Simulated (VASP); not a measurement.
# CaZrN2 (R-3m) in VASP: further runs

CaZrN2 is run at these levels: r2SCAN; tasks: single point.

All numbers are computed with VASP 6.6.1; they aren't measurements. Logs are shortened: lines on timing, memory, paths and dates and some standing lists are left out, and cuts for length are marked.

## Step 1: The cell of the first run

It takes space group R-3m (No. 166, trigonal). Conventional cell: a = 3.310 Å, b = 3.310 Å, c = 16.791 Å, α = 90.00°, β = 90.00°, γ = 120.00°. Ca (site symmetry -3m) has 6 N at 2.49 Å and 6 Ca at 3.31 Å and 6 Zr at 3.39 Å within 3.4 Å. Within 3.0 Å of Zr (site symmetry -3m) lie 6 N at 2.26 Å. Within 3.1 Å of N (site symmetry 3m) lie 3 Zr at 2.26 Å and 3 Ca at 2.49 Å and 3 N at 3.07 Å.

## Step 2: Single point, r2SCAN

Input file POSCAR:

```
CaZrN2
1.0
    1.6549609035      0.9554921231      5.5968682747
   -1.6549609035      0.9554921231      5.5968682747
    0.0000000000     -1.9109842462      5.5968682747
Ca Zr N
1 1 2
Direct
    1.0000000000      0.0000000000      0.0000000000
    0.5000000000      0.5000000000      0.5000000000
    0.2382628502      0.2382628502      0.2382628502
    0.7617371498      0.7617371498      0.7617371498
```

Input file INCAR.step1:

```
PREC = Accurate ; ENCUT = 660
ISMEAR = 0 ; SIGMA = 0.01
LREAL = False ; LASPH = True
NELM = 120 ; NBANDS = 24
GGA = PE ; ALGO = Normal
EDIFF = 1E-5 ; LWAVE = True
LCHARG = False ; GGA_COMPAT = False
```

Input file INCAR.step2:

```
PREC = Accurate ; ENCUT = 660
EDIFF = 1E-6 ; ISMEAR = 0
SIGMA = 0.01 ; LREAL = False
LASPH = True ; NELM = 120
ALGO = Normal ; ISIF = 2
LWAVE = False ; LCHARG = True
METAGGA = R2SCAN ; LMIXTAU = True
LELF = True ; LVHAR = True
NBANDS = 24 ; ISTART = 1
GGA_COMPAT = False
```

Input file KPOINTS:

```
Automatic mesh
0
Gamma
  10 10 10
```

Potentials or basis: VASP PAW PBE potentials, release 64 (Ca_sv, Zr_sv, N).

On the command line:

```bash
cat potpaw_PBE.64/Ca_sv/POTCAR potpaw_PBE.64/Zr_sv/POTCAR potpaw_PBE.64/N/POTCAR > POTCAR
cp INCAR.step1 INCAR
mpirun -np 1 vasp_std > vasp.out
cp INCAR.step2 INCAR
mpirun -np 1 vasp_std > vasp.out
```

OUTCAR:

```text
PREC = Accurate
   ENCUT = 660
   EDIFF = 1E-6
   ISMEAR = 0
   LREAL = False
   LASPH = True
   NELM = 120
   ISIF = 2
   METAGGA = R2SCAN
   ISTART = 1

 ion  position               nearest neighbor table
   1  0.000  0.000  0.000-   2 3.39   2 3.39   2 3.39   2 3.39   2 3.39   2 3.39
   2  0.500  0.500  0.500-   3 2.26   4 2.26   3 2.26   3 2.26   4 2.26   4 2.26   1 3.39   1 3.39
                             1 3.39   1 3.39   1 3.39   1 3.39
   3  0.238  0.238  0.238-   2 2.26   2 2.26   2 2.26
   4  0.762  0.762  0.762-   2 2.26   2 2.26   2 2.26

  LATTYP: Found a trigonal (rhomboedric) cell.
 ALAT       =     5.9141183006
 COS(alpha) =     0.8433878478

  Lattice vectors:

 A1 = (   1.6549609035,   0.9554921231,   5.5968682747)
 A2 = (  -1.6549609035,   0.9554921231,   5.5968682747)
 A3 = (   0.0000000000,  -1.9109842462,   5.5968682747)

Analysis of symmetry for initial positions (statically):
=====================================================================
 Subroutine PRICEL returns:
 Original cell was already a primitive cell.

 Routine SETGRP: Setting up the symmetry group for a
 trigonal (rhombohedral) supercell.

 Subroutine GETGRP returns: Found 12 space group operations
 (whereof 12 operations were pure point group operations)
 out of a pool of 12 trial point group operations.

The static configuration has the point symmetry D_3d.

Analysis of symmetry for dynamics (positions and initial velocities):
=====================================================================
 Subroutine PRICEL returns:
 Original cell was already a primitive cell.

 Routine SETGRP: Setting up the symmetry group for a
 trigonal (rhombohedral) supercell.

 Subroutine GETGRP returns: Found 12 space group operations
 (whereof 12 operations were pure point group operations)
 out of a pool of 12 trial point group operations.

The dynamic configuration has the point symmetry D_3d.

 Subroutine INISYM returns: Found 12 space group operations
 (whereof 12 operations are pure point group operations),
 and found     1 'primitive' translations

----------------------------------------------------------------------------------------

                                     Primitive cell

  volume of cell :      53.1020

  direct lattice vectors                    reciprocal lattice vectors
     1.654960903  0.955492123  5.596868275     0.302121941  0.174430184  0.059557116
    -1.654960903  0.955492123  5.596868275    -0.302121941  0.174430184  0.059557116
     0.000000000 -1.910984246  5.596868275     0.000000000 -0.348860368  0.059557116

  length of vectors
     5.914118301  5.914118301  5.914118301     0.353907624  0.353907624  0.353907624

  position of ions in fractional coordinates (direct lattice)
     0.000000000  0.000000000  0.000000000
     0.500000000  0.500000000  0.500000000
     0.238262850  0.238262850  0.238262850
     0.761737150  0.761737150  0.761737150

  ion indices of the primitive-cell ions
   primitive index   ion index
                 1           1
                 2           2
                 3           3
                 4           4

----------------------------------------------------------------------------------------

 KPOINTS: Automatic mesh

Automatic generation of k-mesh.
 Grid dimensions read from file:
 generate k-points for:   10   10   10

 Generating k-lattice:

  Cartesian coordinates                     Fractional coordinates (reciprocal lattice)
     0.030212194  0.017443018  0.005955712     0.100000000  0.000000000  0.000000000
    -0.030212194  0.017443018  0.005955712     0.000000000  0.100000000  0.000000000
     0.000000000 -0.034886037  0.005955712     0.000000000  0.000000000  0.100000000

  Length of vectors
     0.035390762  0.035390762  0.035390762

  Shift w.r.t. Gamma in fractional coordinates (k-lattice)
     0.000000000  0.000000000  0.000000000

 Subroutine IBZKPT returns following result:
 ===========================================

 Found    116 irreducible k-points:

 Following reciprocal coordinates:
            Coordinates               Weight
  0.000000  0.000000  0.000000      1.000000
  0.100000  0.000000  0.000000      6.000000
  0.200000  0.000000  0.000000      6.000000
  0.300000  0.000000  0.000000      6.000000
  0.400000  0.000000  0.000000      6.000000
  0.500000  0.000000  0.000000      3.000000
[... 16 lines left out ...]
  0.300000  0.300000  0.000000      6.000000
  0.400000  0.300000 -0.000000     12.000000
 [... further k-points ...]
   k-points           NKPTS =    116   k-points in BZ     NKDIM =    116   number of bands    NBANDS=     24
   number of dos      NEDOS =    301   number of ions     NIONS =      4
   total plane-waves  NPLWV = 125000
   dimension x,y,z NGX =    50 NGY =   50 NGZ =   50
   dimension x,y,z NGXF=   100 NGYF=  100 NGZF=  100
   ions per type =               1   1   2
   NGX,Y,Z   is equivalent  to a cutoff of  14.06, 14.06, 14.06 a.u.
   NGXF,Y,Z  is equivalent  to a cutoff of  28.11, 28.11, 28.11 a.u.
 SYSTEM =  unknown system
   PREC   = accura    normal or accurate (medium, high low for compatibility)
   ISTART =      1    job   : 0-new  1-cont  2-samecut
   ICHARG =      0    charge: 1-file 2-atom 10-const
   ISPIN  =      1    spin polarized calculation?
   LNONCOLLINEAR =      F non collinear calculations
   LSORBIT =      F    spin-orbit coupling
   LASPH  =      T    aspherical Exc in radial PAW
   ENCUT  =  660.0 eV  48.51 Ry    6.96 a.u.  12.39 12.39 12.39*2*pi/ulx,y,z
   NELM   =    120;   NELMIN=  2; NELMDL=  0     # of ELM steps
   EDIFF  = 0.1E-05   stopping-criterion for ELM
   LREAL  =      F    real-space projection
   EDIFFG = 0.1E-04   stopping-criterion for IOM
   NSW    =      0    number of steps for IOM
   IBRION =     -1    ionic relax: 0-MD 1-quasi-New 2-CG
   NFREE  =      0    steps in history (QN), initial steepest desc. (CG)
   ISIF   =      2    stress and relaxation
   ISYM   =      2    0-nonsym 1-usesym 2-fastsym
   POTIM  = 0.5000    time-step for ionic-motion
   TEBEG  =    0.0;   TEEND  =   0.0 temperature during run
   PSTRESS=    0.0 pullay stress
   NELECT =      32.0000    total number of electrons
   NUPDOWN=      -1.0000    fix difference up-down
   EMIN   =  10.00;   EMAX   =-10.00  energy-range for DOS
   EFERMI =   0.00;   METHOD = LEGACY
   ISMEAR =     0;   SIGMA  =   0.01  broadening in eV -4-tet -1-fermi 0-gaus
   EFERMI_NEDOS =   21; number of points for ismear=-14 and -15
   IALGO  =     38    algorithm
   IMIX   =      4    mixing-type and parameters
     AMIX     =   0.40;   BMIX     =  1.00
     AMIX_MAG =   1.60;   BMIX_MAG =  1.00
  volume/ion in A,a.u.               =      13.28        89.59
  Fermi-wavevector in a.u.,A,eV,Ry     =   1.382784  2.613083 26.015595  1.912092
  Thomas-Fermi vector in A             =   2.507443
   LORBIT       =      0    0 simple, 1 ext, 2 COOP (PROOUT), +10 PAW based schemes
   METAGGA = R2SCAN    functional components
   LHFCALC =     F    Hartree Fock is set to
   AEXX    =    0.0000 exact exchange contribution
   IVDW    =     0    specifies the selected vdW correction
   LEPSILON=     F    determine dielectric tensor
   LRPA    =     F    only Hartree local field effects (RPA)
 non-spin polarized calculation
 Gauss-broadening in eV      SIGMA  =   0.01
  energy-cutoff  :      660.00
  volume of cell :       53.10
 maximum number of plane-waves:      2061
 NGX is ok and might be reduce to    50
   NGX = 25   NGY = 25   NGZ = 25

 number of electron      32.0000001 magnetization

 Free energy of the ion-electron system (eV)
  ---------------------------------------------------
  ext. energy  EPLUGINS =         0.00000000
  ---------------------------------------------------
  free energy    TOTEN  =       -55.23028968 eV

  energy without entropy =      -55.23028968  energy(sigma->0) =      -55.23028968

 E-fermi :   6.5754     XC(G=0): -12.0523

 val. band max:        6.4686329893   @ k =   0.0000   0.0000   0.0000
 cond. band min:       7.2916100898   @ k =   0.5000   0.5000   0.0000
 fundamental gap:      0.8229771004
 Fermi energy:         6.5754387988

 k-point     1 :       0.0000    0.0000    0.0000
  band No.  band energies     occupation
      1     -43.2432      2.00000
      2     -33.9923      2.00000
      3     -20.7897      2.00000
      4     -20.2696      2.00000
      5     -20.2696      2.00000
      6     -14.2903      2.00000
[... 16 lines left out ...]
     23      13.1544      0.00000
     24      13.5018      0.00000

 k-point     2 :       0.1000    0.0000    0.0000
  band No.  band energies     occupation
      1     -43.2360      2.00000
      2     -33.9844      2.00000
      3     -20.7709      2.00000
      4     -20.3457      2.00000
      5     -20.2844      2.00000
      6     -14.2755      2.00000
[... 16 lines left out ...]
     23      13.1296      0.00000
     24      13.4741      0.00000

 k-point     3 :       0.2000    0.0000    0.0000
  band No.  band energies     occupation
      1     -43.2173      2.00000
      2     -33.9635      2.00000
      3     -20.7224      2.00000
      4     -20.5386      2.00000
      5     -20.3230      2.00000
      6     -14.2382      2.00000
[... 16 lines left out ...]
     23      13.1040      0.00000
     24      13.5512      0.00000

 k-point     4 :       0.3000    0.0000    0.0000
  band No.  band energies     occupation
      1     -43.1939      2.00000
      2     -33.9374      2.00000
      3     -20.7751      2.00000
      4     -20.6536      2.00000
      5     -20.3701      2.00000
      6     -14.4169      2.00000
[... 16 lines left out ...]
     23      13.4601      0.00000
     24      13.9586      0.00000

 k-point     5 :       0.4000    0.0000    0.0000
  band No.  band energies     occupation
      1     -43.1749      2.00000
      2     -33.9162      2.00000
      3     -20.9517      2.00000
      4     -20.6049      2.00000
      5     -20.4079      2.00000
      6     -14.5812      2.00000
[... 16 lines left out ...]
     23      14.2103      0.00000
     24      14.5204      0.00000

 k-point     6 :       0.5000    0.0000    0.0000
  band No.  band energies     occupation
      1     -43.1676      2.00000
      2     -33.9081      2.00000
      3     -21.0182      2.00000
      4     -20.5854      2.00000
      5     -20.4223      2.00000
      6     -14.6427      2.00000
[... 16 lines left out ...]
     23      14.6428      0.00000
     24      14.7497      0.00000
[... 379 lines left out ...]
 k-point    21 :      -0.3000    0.2000    0.0000
  band No.  band energies     occupation
      1     -43.1677      2.00000
      2     -33.9081      2.00000
      3     -20.8938      2.00000
      4     -20.5967      2.00000
      5     -20.5518      2.00000
      6     -14.5238      2.00000
[... 16 lines left out ...]
     23      14.0089      0.00000
     24      14.7467      0.00000

 k-point    22 :      -0.2000    0.2000    0.0000
  band No.  band energies     occupation
      1     -43.1831      2.00000
      2     -33.9253      2.00000
      3     -20.8038      2.00000
      4     -20.6345      2.00000
      5     -20.4649      2.00000
      6     -14.4435      2.00000
[... 16 lines left out ...]
     23      14.1112      0.00000
     24      14.6848      0.00000

 k-point    23 :       0.3000    0.3000    0.0000
  band No.  band energies     occupation
      1     -43.1939      2.00000
      2     -33.9374      2.00000
      3     -20.7762      2.00000
      4     -20.6553      2.00000
      5     -20.3705      2.00000
      6     -14.4092      2.00000
[... 16 lines left out ...]
     23      14.3351      0.00000
     24      14.4900      0.00000

 k-point    24 :       0.4000    0.3000   -0.0000
  band No.  band energies     occupation
      1     -43.1808      2.00000
      2     -33.9228      2.00000
      3     -20.8672      2.00000
      4     -20.6249      2.00000
      5     -20.4306      2.00000
      6     -14.4882      2.00000
[... 16 lines left out ...]
     23      14.2921      0.00000
     24      14.7077      0.00000

 [... further k-points ...]

------------------------ aborting loop because EDIFF is reached ----------------------------------------

  FORCE on cell =-STRESS in cart. coord.  units (eV):
  Direction    XX          YY          ZZ          XY          YZ          ZX
  --------------------------------------------------------------------------------------
  -------------------------------------------------------------------------------------
  Total        0.2199628      0.2199628      0.2708823      0.0000000      0.0000000     -0.0000000
  in kB        6.6366462      6.6366462      8.1729712      0.0000000      0.0000000     -0.0000000
  external PRESSURE =       7.1487545 kB  Pullay stress =       0.0000000 kB

 VOLUME and BASIS-vectors are now :
 -----------------------------------------------------------------------------
  energy-cutoff  :      660.00
  volume of cell :       53.10
      direct lattice vectors                 reciprocal lattice vectors
     1.654960903  0.955492123  5.596868275     0.302121941  0.174430184  0.059557116
    -1.654960903  0.955492123  5.596868275    -0.302121941  0.174430184  0.059557116
     0.000000000 -1.910984246  5.596868275     0.000000000 -0.348860368  0.059557116

 POSITION                                       TOTAL-FORCE (eV/Angst)
 -----------------------------------------------------------------------------------
      0.00000      0.00000      0.00000         0.000000      0.000000      0.000000
      0.00000      0.00000      8.39530         0.000000      0.000000      0.000000
      0.00000      0.00000      4.00058         0.000000      0.000000     -0.022307
      0.00000      0.00000     12.79003         0.000000     -0.000000      0.022307
 -----------------------------------------------------------------------------------
    total drift:                                0.000000      0.000000      0.000000

  FREE ENERGIE OF THE ION-ELECTRON SYSTEM (eV)
  ---------------------------------------------------
  free  energy   TOTEN  =       -55.2302896830 eV

  energy  without entropy=      -55.2302896830  energy(sigma->0) =      -55.23028968
```

Run time: 30 min. Hardware: 1 thread of Intel Xeon Platinum 8488C (Sapphire Rapids), shared host; peak memory 0.53 GiB.

Results:

| Item | Value |
| --- | --- |
| Free energy | -55.2303 eV |
| Pressure | 0.7 GPa |
| Largest force | 0.022 eV/Å |
| Band gap on the k mesh | 0.82 eV (least direct gap 1.47 eV) |

Forces in eV/Å, atoms in the order of the input:
```
Ca   0.000  0.000  0.000
Zr   0.000  0.000  0.000
N    0.000  0.000 -0.022
N    0.000  0.000  0.022
```

Stress tensor (GPa, compression positive):
```
0.66 0.00 0.00
0.00 0.66 0.00
0.00 0.00 0.82
```

Levels at points of the mesh, in eV from the valence-band top:
```csv
k point,band 14,band 15,band 16,band 17,band 18,band 19
"(0.00, 0.00, 0.00)",-0.26,0.00,0.00,3.01,3.01,3.39
"(0.50, 0.00, 0.00)",-2.39,-1.70,-1.10,2.50,3.77,5.40
"(0.50, 0.50, 0.00)",-2.17,-0.67,-0.64,0.82,5.40,5.42
"(0.50, 0.50, 0.50)",-2.12,-0.57,-0.57,3.32,3.32,4.04
```

Caveat: the PAW data sets were made with another functional, which shifts forces and pressure a little.

(Part 1 of 2 ends here.)
